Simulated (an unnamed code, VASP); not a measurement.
# WO2 in two plane-wave programs, part 2 of 3

Wanted: the spread between two codes on one cell, functional and k mesh. The cell is taken from a series of runs on this material, whose earlier steps may have relaxed, scaled, displaced or heated it; both programs get it as it stands.

VASP 6.6.1 and the unnamed code.

So far: Set-up; the unnamed code: zone-centre phonons, LDA, pair 1.

## 3. VASP: zone-centre phonons, LDA, pair 1

Level of this step: LDA, no spin polarisation; plane waves and PAW (W, O) (VASP).

The same cell, functional (in two slightly different forms) and mesh now go to VASP, with its own data sets.

Lines of VASP's logs that name or quote its potential files are left out.

Contents of INCAR:

```
SYSTEM = WO2
PREC = Accurate
ENCUT = 600
EDIFF = 1E-08
NELM = 120
ISMEAR = 0
SIGMA = 0.01
LREAL = .FALSE.
ALGO = Normal
GGA = PW92
NBANDS = 15
LASPH = .TRUE.
LORBIT = 11
LWAVE = .FALSE.
LCHARG = .FALSE.
ISIF = 2
IBRION = 8
GGA_COMPAT = .FALSE.
EFERMI = MIDGAP
NELMDL = -8
KPAR = 2
```

Contents of POSCAR:

```
WO2
1.0
    2.8765077715      0.0000000000      0.0000000000
   -1.4382538858      2.4185716547      0.0000000000
    0.0000000000      0.0000000000     28.7000000000
W O
1 2
Direct
    0.3326133391      0.6652266782      0.3484320557
    0.6670266638      0.3340533275      0.3904007531
    0.6670266638      0.3340533275      0.3064633583
```

Contents of KPOINTS:

```
Automatic mesh
0
Gamma
12 12 1
0 0 0
```

PAW data sets: W and O (LDA family, release 64).

The run is started by

```bash
$ mpirun -np 2 vasp_std
```

Numbers of over 12 decimals in the logs are rounded to 6 here.

What it wrote:

```text
[banner, memory and clock lines left out]
running    2 mpi-ranks, on    1 nodes
 distrk:  each k-point on    1 cores,    2 groups
 distr:  one band on    1 cores,    1 groups

 POSCAR found type information on POSCAR W O
 POSCAR found :  2 types and       3 ions
|                                                                             |
|               ----> ADVICE to this user running VASP <----                  |
|                                                                             |
|     You enforced a specific xc type in the INCAR file but a different       |
|     [... a line on the potential file left out ...]
|     I HOPE YOU KNOW WHAT YOU ARE DOING!                                     |
|                                                                             |

 LDA part: xc-table for (Slater(with rela. corr.)+PW92), standard interpolation
 POSCAR, INCAR and KPOINTS ok, starting setup
 FFT: planning ... GRIDC
 FFT: planning ... GRID_SOFT
 FFT: planning ... GRID
 WAVECAR not read
 entering main loop
       N       E                     dE             d eps       ncg     rms          rms(c)
DAV:   1     0.175706204613E+03    0.17571E+03   -0.70904E+03  1290   0.990E+02
DAV:   2    -0.127322732641E+02   -0.18844E+03   -0.17055E+03  2175   0.214E+02
DAV:   3    -0.357342619615E+02   -0.23002E+02   -0.22817E+02  1865   0.979E+01
DAV:   4    -0.361096592270E+02   -0.37540E+00   -0.37401E+00  1632   0.146E+01
DAV:   5    -0.361140083153E+02   -0.43491E-02   -0.43427E-02  1724   0.138E+00
DAV:   6    -0.361140880038E+02   -0.79689E-04   -0.79687E-04  1598   0.190E-01
DAV:   7    -0.361140901700E+02   -0.21662E-05   -0.21662E-05  1787   0.260E-02
DAV:   8    -0.361140902437E+02   -0.73693E-07   -0.73650E-07  1606   0.459E-03    0.403E+01
DAV:   9    -0.320435932107E+02    0.40705E+01   -0.16386E+01  1717   0.360E+01    0.131E+01
DAV:  10    -0.317785971982E+02    0.26500E+00   -0.31957E+00  1731   0.182E+01    0.127E+01
DAV:  11    -0.315634786356E+02    0.21512E+00   -0.48343E-01  1919   0.746E+00    0.335E+00
DAV:  12    -0.315546983468E+02    0.87803E-02   -0.48648E-02  1668   0.219E+00    0.947E-01
DAV:  13    -0.315546349298E+02    0.63417E-04   -0.11764E-03  1894   0.276E-01    0.473E-01
DAV:  14    -0.315545454072E+02    0.89523E-04   -0.50054E-04  1885   0.189E-01    0.192E-01
[...]
DAV:  21    -0.315546565898E+02   -0.15212E-05   -0.31222E-08  1633   0.644E-04    0.196E-04
DAV:  22    -0.315546570759E+02   -0.48611E-06   -0.70145E-09  1369   0.305E-04    0.465E-04
DAV:  23    -0.315546572949E+02   -0.21892E-06   -0.48727E-09  1319   0.262E-04    0.522E-05
DAV:  24    -0.315546573318E+02   -0.36962E-07   -0.84451E-10  1275   0.132E-04    0.262E-05
DAV:  25    -0.315546573557E+02   -0.23912E-07   -0.44375E-10  1261   0.998E-05    0.453E-05
DAV:  26    -0.315546573721E+02   -0.16357E-07   -0.91535E-11  1247   0.505E-05    0.125E-05
DAV:  27    -0.315546573886E+02   -0.16482E-07   -0.13489E-10  1037   0.495E-05    0.872E-06
DAV:  28    -0.315546573942E+02   -0.56675E-08    0.25858E-11  1296   0.284E-05
   1 F= -.31554657E+02 E0= -.31554657E+02  d E =0.000000E+00
 Linear response reoptimize wavefunctions to high precision
DAV:   1    -0.315546573985E+02   -0.42464E-08    0.48459E-11  1303   0.177E-05
DAV:   2    -0.315546573985E+02    0.21828E-10    0.50775E-11  1506   0.450E-06
 Linear response DOF=           6
 Linear response progress:
  Degree of freedom:   1/  6
       N       E                     dE             d eps       ncg     rms          rms(c)
RMM:   1    -0.107176109007E+00   -0.10718E+00   -0.82197E-02  4833   0.201E+00
RMM:   2    -0.102005268128E+00    0.51708E-02   -0.20521E-03  3434   0.423E-01    0.340E-01
RMM:   3    -0.101242019360E+00    0.76325E-03   -0.50453E-05  3414   0.111E-01    0.205E-01
RMM:   4    -0.100908272769E+00    0.33375E-03   -0.42546E-04  3455   0.151E-01    0.183E-02
RMM:   5    -0.100973726365E+00   -0.65454E-04   -0.82454E-06  3557   0.219E-02    0.320E-03
RMM:   6    -0.100976372723E+00   -0.26464E-05    0.23169E-06  3702   0.269E-03    0.428E-04
RMM:   7    -0.100975365780E+00    0.10069E-05    0.59268E-07  3850   0.720E-04    0.238E-04
RMM:   8    -0.100975277814E+00    0.87966E-07    0.99104E-08  3894   0.181E-04    0.773E-05
RMM:   9    -0.100975399079E+00   -0.12127E-06   -0.10319E-07  3797   0.841E-05    0.191E-05
RMM:  10    -0.100975309091E+00    0.89989E-07    0.41883E-09  3847   0.406E-05    0.439E-06
RMM:  11    -0.100975314323E+00   -0.52322E-08   -0.25045E-08  3904   0.194E-05    0.967E-07
 first order change of Fermi-energy   0.98072E-03
 force on displaced ion       1 direction 1 : -24.675  -0.011   0.000
 Linear response progress:
  Degree of freedom:   2/  6
       N       E                     dE             d eps       ncg     rms          rms(c)
RMM:   1    -0.107914112535E+00   -0.10791E+00   -0.83674E-02  2788   0.202E+00
RMM:   2    -0.102987056368E+00    0.49271E-02   -0.32701E-03  2000   0.418E-01    0.354E-01
RMM:   3    -0.102037932260E+00    0.94912E-03   -0.36058E-04  1990   0.116E-01    0.213E-01
RMM:   4    -0.101675897074E+00    0.36204E-03   -0.69283E-04  2026   0.158E-01    0.203E-02
RMM:   5    -0.101710221853E+00   -0.34325E-04   -0.10514E-05  2122   0.201E-02    0.665E-03
RMM:   6    -0.101721254035E+00   -0.11032E-04    0.68884E-07  2195   0.746E-03    0.124E-03
[...]
RMM:   1    -0.174850734183E+00   -0.17485E+00   -0.75354E-02  3469   0.254E+00
RMM:   2    -0.155553506660E+00    0.19297E-01   -0.75922E-03  2055   0.707E-01    0.244E-01
RMM:   3    -0.153510446486E+00    0.20431E-02   -0.28751E-03  2167   0.353E-01    0.107E-01
RMM:   4    -0.152966014016E+00    0.54443E-03   -0.80768E-04  2154   0.141E-01    0.701E-02
RMM:   5    -0.152877980166E+00    0.88034E-04   -0.45843E-04  2152   0.141E-01    0.240E-02
RMM:   6    -0.152978875500E+00   -0.10090E-03   -0.36187E-05  2151   0.383E-02    0.357E-03
RMM:   7    -0.152971793483E+00    0.70820E-05   -0.28643E-06  2135   0.861E-03    0.168E-03
RMM:   8    -0.152973365405E+00   -0.15719E-05   -0.36239E-06  2210   0.917E-03    0.974E-04
RMM:   9    -0.152974928841E+00   -0.15634E-05   -0.56912E-07  2201   0.334E-03    0.379E-04
RMM:  10    -0.152974765805E+00    0.16304E-06   -0.26954E-07  2326   0.167E-03    0.219E-04
RMM:  11    -0.152975189670E+00   -0.42386E-06   -0.53072E-07  2419   0.138E-03    0.111E-04
RMM:  12    -0.152975319676E+00   -0.13001E-06   -0.14424E-07  2384   0.481E-04    0.741E-05
RMM:  13    -0.152975425623E+00   -0.10595E-06    0.11145E-07  2425   0.462E-04    0.508E-05
RMM:  14    -0.152975354791E+00    0.70832E-07    0.15420E-07  2367   0.215E-04    0.292E-05
RMM:  15    -0.152975384964E+00   -0.30174E-07    0.18545E-07  2397   0.207E-04    0.112E-05
RMM:  16    -0.152975411984E+00   -0.27020E-07    0.29831E-08  2289   0.840E-05    0.517E-06
RMM:  17    -0.152975416330E+00   -0.43454E-08    0.25923E-08  2330   0.940E-05    0.287E-06
 first order change of Fermi-energy   0.12652E-04
 force on displaced ion       1 direction 3 :  -0.000   0.000 -49.856
 Linear response progress:
  Degree of freedom:   4/  6
       N       E                     dE             d eps       ncg     rms          rms(c)
RMM:   1    -0.349935919764E+00   -0.34994E+00    0.27963E-01  4638   0.431E+00
RMM:   2    -0.342835112638E+00    0.71008E-02   -0.66790E-03  3325   0.670E-01    0.268E-01
RMM:   3    -0.343878993505E+00   -0.10439E-02   -0.44406E-04  3166   0.149E-01    0.154E-01
RMM:   4    -0.345438315062E+00   -0.15593E-02   -0.35237E-04  3021   0.132E-01    0.199E-02
RMM:   5    -0.345250720902E+00    0.18759E-03   -0.16356E-05  3513   0.283E-02    0.326E-03
RMM:   6    -0.345190829387E+00    0.59892E-04   -0.57859E-07  3421   0.617E-03    0.793E-04
RMM:   7    -0.345192555035E+00   -0.17256E-05   -0.22889E-09  3768   0.155E-03    0.258E-04
RMM:   8    -0.345193377271E+00   -0.82224E-06    0.69717E-09  3979   0.317E-04    0.950E-05
RMM:   9    -0.345193948213E+00   -0.57094E-06    0.11167E-08  3946   0.935E-05    0.419E-05
RMM:  10    -0.345194146971E+00   -0.19876E-06   -0.67289E-08  3908   0.503E-05    0.704E-06
RMM:  11    -0.345194142504E+00    0.44669E-08   -0.74645E-08  4038   0.284E-05    0.283E-06
 first order change of Fermi-energy  -0.44882E-03
 force on displaced ion       2 direction 1 : -13.310   0.003  -0.003
 Linear response progress:
  Degree of freedom:   5/  6
       N       E                     dE             d eps       ncg     rms          rms(c)
RMM:   1    -0.349646624773E+00   -0.34965E+00    0.27086E-01  2670   0.431E+00
RMM:   2    -0.342010599887E+00    0.76360E-02   -0.70859E-03  1928   0.682E-01    0.274E-01
RMM:   3    -0.343062519168E+00   -0.10519E-02   -0.44289E-04  1828   0.147E-01    0.158E-01
RMM:   4    -0.344625486879E+00   -0.15630E-02   -0.33644E-04  1806   0.131E-01    0.198E-02
RMM:   5    -0.344440691345E+00    0.18480E-03   -0.15854E-05  2035   0.278E-02    0.366E-03
RMM:   6    -0.344379351821E+00    0.61340E-04   -0.93249E-07  2059   0.684E-03    0.116E-03
RMM:   7    -0.344375821986E+00    0.35298E-05   -0.11239E-07  2199   0.179E-03    0.535E-04
RMM:   8    -0.344378577783E+00   -0.27558E-05   -0.25166E-09  2242   0.483E-04    0.102E-04
RMM:   9    -0.344378803177E+00   -0.22539E-06    0.21391E-09  2319   0.115E-04    0.378E-05
RMM:  10    -0.344379001541E+00   -0.19836E-06    0.44311E-09  2334   0.551E-05    0.180E-05
RMM:  11    -0.344379035821E+00   -0.34280E-07    0.39978E-09  2321   0.423E-05    0.462E-06
RMM:  12    -0.344379012781E+00    0.23039E-07   -0.60664E-08  2320   0.364E-05    0.270E-06
RMM:  13    -0.344379039193E+00   -0.26412E-07   -0.63520E-08  2328   0.373E-05    0.183E-06
RMM:  14    -0.344379033487E+00    0.57058E-08    0.25913E-08  2353   0.374E-05    0.790E-07
 first order change of Fermi-energy  -0.14249E+00
 force on displaced ion       2 direction 2 :   0.000 -14.178  -1.017
 Linear response progress:
  Degree of freedom:   6/  6
       N       E                     dE             d eps       ncg     rms          rms(c)
RMM:   1    -0.416166420778E+00   -0.41617E+00    0.24962E-01  2524   0.428E+00
RMM:   2    -0.402073090749E+00    0.14093E-01   -0.76091E-03  2006   0.724E-01    0.626E-01
RMM:   3    -0.402251390185E+00   -0.17830E-03   -0.28669E-03  2150   0.365E-01    0.330E-01
RMM:   4    -0.402992871298E+00   -0.74148E-03   -0.92611E-04  2188   0.171E-01    0.195E-01
RMM:   5    -0.403224756162E+00   -0.23188E-03   -0.59502E-04  2171   0.163E-01    0.246E-02
RMM:   6    -0.402975235991E+00    0.24952E-03   -0.34576E-05  2149   0.425E-02    0.111E-02
RMM:   7    -0.402909393270E+00    0.65843E-04   -0.35779E-06  2206   0.139E-02    0.162E-03
RMM:   8    -0.402887184981E+00    0.22208E-04   -0.24630E-07  2147   0.250E-03    0.109E-03
RMM:   9    -0.402863037896E+00    0.24147E-04   -0.87118E-07  2161   0.327E-03    0.513E-04
RMM:  10    -0.402844184575E+00    0.18853E-04   -0.97552E-07  2308   0.307E-03    0.207E-04
RMM:  11    -0.402840578707E+00    0.36059E-05   -0.55186E-08  2328   0.747E-04    0.133E-04
RMM:  12    -0.402837429760E+00    0.31489E-05   -0.73780E-08  2437   0.694E-04    0.675E-05
RMM:  13    -0.402835911486E+00    0.15183E-05   -0.10949E-07  2451   0.416E-04    0.426E-05
RMM:  14    -0.402834929824E+00    0.98166E-06   -0.31336E-08  2425   0.232E-04    0.193E-05
RMM:  15    -0.402834399589E+00    0.53023E-06   -0.12829E-08  2412   0.209E-04    0.972E-06
RMM:  16    -0.402834270206E+00    0.12938E-06    0.38990E-08  2315   0.789E-05    0.609E-06
RMM:  17    -0.402834120953E+00    0.14925E-06   -0.15032E-08  2345   0.815E-05    0.274E-06
RMM:  18    -0.402834069802E+00    0.51152E-07    0.20965E-09  2319   0.616E-05    0.151E-06
RMM:  19    -0.402834076494E+00   -0.66919E-08    0.47817E-09  2240   0.302E-05    0.808E-07
 first order change of Fermi-energy  -0.17916E+01
 force on displaced ion       2 direction 3 :   0.000  -1.015 -28.364
 Linear response finished
```

From OUTCAR (step 3):

```text
ion  position               nearest neighbor table
   1  0.333  0.665  0.348-   2 2.02   3 2.02   2 2.04   3 2.04   2 2.04   3 2.04
   2  0.667  0.334  0.390-   1 2.02   1 2.04   1 2.04
   3  0.667  0.334  0.306-   1 2.02   1 2.04   1 2.04

  LATTYP: Found a base centered orthorhombic cell.
 ALAT       =     2.8765077715
 B/A-ratio  =     1.6816027258
 C/A-ratio  =     9.9773761380

 Subroutine GETGRP returns: Found  4 space group operations
 (whereof  2 operations were pure point group operations)

The static configuration has the point symmetry C_1h.
 The point group associated with its full space group is C_2v.

 Found     43 irreducible k-points:

   k-points           NKPTS =     43   k-points in BZ     NKDIM =     43   number of bands    NBANDS=     15

   dimension x,y,z NGX =    24 NGY =   24 NGZ =  240
   dimension x,y,z NGXF=    48 NGYF=   48 NGZF=  480

   ENCUT  =  600.0 eV  44.10 Ry    6.64 a.u.   5.75  5.62 57.32*2*pi/ulx,y,z

   NELECT =      18.0000    total number of electrons

 k-points in reciprocal lattice and weights: Automatic mesh
   0.00000000  0.00000000  0.00000000       0.007
   0.08333333  0.00000000  0.00000000       0.028
   0.16666667 -0.00000000  0.00000000       0.028
   0.25000000  0.00000000  0.00000000       0.028
   0.33333333  0.00000000  0.00000000       0.028
   0.41666667  0.00000000  0.00000000       0.028
   0.50000000  0.00000000  0.00000000       0.014
   0.00000000  0.08333333  0.00000000       0.014
   0.08333333  0.08333333  0.00000000       0.028
[...]
0.16666667  0.41666667  0.00000000       0.014
   0.00000000  0.50000000  0.00000000       0.007

 average (electrostatic) potential at core
       1 -52.2237       2 -82.2528       3 -82.2528

  Total       -3.1925246     -1.0048842      0.2839329      0.0000000      0.0000000      0.0000000
  in kB      -25.6175995     -8.0634368      2.2783474      0.0000000      0.0000000      0.0000000
  external PRESSURE =     -10.4675629 kB  Pullay stress =       0.0000000 kB

  energy-cutoff  :      600.00
  volume of cell :      199.67
      direct lattice vectors                 reciprocal lattice vectors
     2.876507772  0.000000000  0.000000000     0.347643768  0.206733590  0.000000000
    -1.438253886  2.418571655  0.000000000     0.000000000  0.413467179  0.000000000
     0.000000000  0.000000000 28.700000000     0.000000000  0.000000000  0.034843206

 POSITION                                       TOTAL-FORCE (eV/Angst)
 -----------------------------------------------------------------------------------
     -0.00000      1.60890     10.00000         0.000000     -0.034773      0.000000
      1.43825      0.80793     11.20450        -0.000000      0.017387      0.154061
      1.43825      0.80793      8.79550        -0.000000      0.017387     -0.154061
 -----------------------------------------------------------------------------------
    total drift:                               -0.000000      0.000331      0.000034

 Eigenvectors and eigenvalues of the dynamical matrix
 ----------------------------------------------------

   1 f  =   22.060426 THz   138.609742 2PiTHz  735.856591 cm-1    91.234548 meV
             X         Y         Z           dx          dy          dz
     -0.000000  1.608898 10.000000    -0.000000    0.022544   -0.000000
      1.438254  0.807932 11.204502     0.000000   -0.038322   -0.705888
      1.438254  0.807932  8.795498     0.000000   -0.038322    0.705888

   2 f  =   21.180950 THz   133.083835 2PiTHz  706.520450 cm-1    87.597332 meV
             X         Y         Z           dx          dy          dz
     -0.000000  1.608898 10.000000     0.000000   -0.000000    0.383615
      1.438254  0.807932 11.204502     0.000000   -0.061293   -0.650125
      1.438254  0.807932  8.795498    -0.000000    0.061293   -0.650125

   3 f  =   15.418179 THz    96.875279 2PiTHz  514.295108 cm-1    63.764438 meV
             X         Y         Z           dx          dy          dz
     -0.000000  1.608898 10.000000     0.000000   -0.384274    0.000000
      1.438254  0.807932 11.204502    -0.000000    0.651494   -0.041505
      1.438254  0.807932  8.795498    -0.000000    0.651494    0.041505

   4 f  =   15.108063 THz    94.926759 2PiTHz  503.950736 cm-1    62.481900 meV
             X         Y         Z           dx          dy          dz
     -0.000000  1.608898 10.000000    -0.000000   -0.000000   -0.033417
      1.438254  0.807932 11.204502     0.000000   -0.704445    0.056555
      1.438254  0.807932  8.795498    -0.000000    0.704445    0.056555

   5 f  =   14.876822 THz    93.473831 2PiTHz  496.237375 cm-1    61.525565 meV
             X         Y         Z           dx          dy          dz
     -0.000000  1.608898 10.000000     0.384980    0.000000   -0.000000
      1.438254  0.807932 11.204502    -0.652606   -0.000000    0.000000
      1.438254  0.807932  8.795498    -0.652606   -0.000000   -0.000000

   6 f  =   14.767835 THz    92.789044 2PiTHz  492.601953 cm-1    61.074831 meV
             X         Y         Z           dx          dy          dz
     -0.000000  1.608898 10.000000    -0.000000   -0.000000   -0.000000
      1.438254  0.807932 11.204502    -0.707107   -0.000000    0.000000
      1.438254  0.807932  8.795498     0.707107    0.000000    0.000000

   7 f/i=    0.000863 THz     0.005425 2PiTHz    0.028803 cm-1     0.003571 meV
             X         Y         Z           dx          dy          dz
     -0.000000  1.608898 10.000000     0.922925   -0.000000   -0.000000
      1.438254  0.807932 11.204502     0.272222   -0.000000   -0.000000
      1.438254  0.807932  8.795498     0.272222   -0.000000   -0.000000

   8 f/i=    0.000971 THz     0.006101 2PiTHz    0.032390 cm-1     0.004016 meV
             X         Y         Z           dx          dy          dz
     -0.000000  1.608898 10.000000     0.000000   -0.000000    0.922888
      1.438254  0.807932 11.204502     0.000000   -0.000030    0.272284
      1.438254  0.807932  8.795498     0.000000    0.000030    0.272284

   9 f/i=    0.002095 THz     0.013163 2PiTHz    0.069880 cm-1     0.008664 meV
             X         Y         Z           dx          dy          dz
     -0.000000  1.608898 10.000000     0.000000    0.922944    0.000000
      1.438254  0.807932 11.204502     0.000000    0.272190   -0.000039
      1.438254  0.807932  8.795498     0.000000    0.272190    0.000039

 ELASTIC MODULI CONTR FROM IONIC RELAXATION (kBar)
 Direction    XX          YY          ZZ          XY          YZ          ZX
 --------------------------------------------------------------------------------
 XX         -91.4712    -79.2427   -251.3002      0.0000      0.0000     -0.0000
 YY         -79.2427    -99.5279   -254.4488      0.0000     -0.0000      0.0000
 ZZ        -251.3002   -254.4488   -734.1244      0.0000     -0.0000      0.0000
 XY           0.0000      0.0000      0.0000     -1.1617      0.0000     -0.0000
 YZ           0.0000     -0.0000     -0.0000      0.0000   -310.1763      0.0000
 ZX          -0.0000      0.0000      0.0000     -0.0000      0.0000   -357.9022
 --------------------------------------------------------------------------------
```

## 4. Comparison

Known differences besides the potentials themselves: fixed occupations in the unnamed code, narrow Gaussian smearing in VASP; the unnamed code cuts the interaction across the vacuum, VASP repeats the sheet without a dipole correction; the data sets hold 26 valence electrons in the unnamed code (on its PAW soft_1 files) and 18 in VASP; the cutoff is 420 eV in the unnamed code and 600 eV in VASP; VASP's log shows a relativistic correction to its local exchange, the unnamed code's none. Total energies have different zeros and are not compared.

Both answers:

| quantity | unnamed code | VASP | difference |
| --- | --- | --- | --- |
| optical mode 1 (cm⁻¹) | 478.8 | 492.6 | -2.80 % |
| optical mode 2 (cm⁻¹) | 480.2 | 496.2 | -3.23 % |
| optical mode 3 (cm⁻¹) | 490.0 | 504.0 | -2.76 % |
| optical mode 4 (cm⁻¹) | 498.3 | 514.3 | -3.10 % |
| optical mode 5 (cm⁻¹) | 699.2 | 706.5 | -1.03 % |
| optical mode 6 (cm⁻¹) | 725.0 | 735.9 | -1.48 % |

Modes are paired by rising frequency, not by their patterns, so a pair may set unlike modes beside each other; they are those without the splitting of longitudinal modes. Where the cell holds vacuum, a pressure given here is an average over it and none of the material.

[end of part 2 of 3]

[Lines on the potential files, build, host, timing and source positions are cut from VASP's logs without a mark.]

[Logs are printed without paths, hosts, clocks, repeated set-up lines and the standing remarks that a program may print on its own settings, such as how far it seeks lower states.]

[Hosts, paths, dates, database ids (printed as entryN), source tags and the programs' standing remarks are cut or masked in the printed files.]

[VASP runs that did not converge can be left out without a line of their own.]
